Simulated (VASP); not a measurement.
Input:

```
CELL_PARAMETERS angstrom
      3.70450     0.00000     0.00000
      0.00000     3.70450     0.00000
      0.00000     0.00000     3.70450
ATOMIC_POSITIONS crystal
  Tl 0.00000 0.00000 0.00000
  Cl 0.50000 0.50000 0.50000
```

Computed with vdW-DF-cx, VASP's PBE PAW potentials (set 64) (plane waves; VASP). Settings: 520 eV cut-off, 7×7×7 Γ-centred mesh, Gaussian smearing of 0.050 eV, potentials Tl_d Cl.

Q: Give the stress tensor in GPa (positive for a compressed cell).

A: 
```
2.08  0.00  0.00
0.00  2.08  0.00
0.00  0.00  2.08
```
The pressure is its mean diagonal, 2.08 GPa.

The compound is TlCl in the CsCl type structure. This cell is one point of a volume scan, at 0.94 of the reference volume.
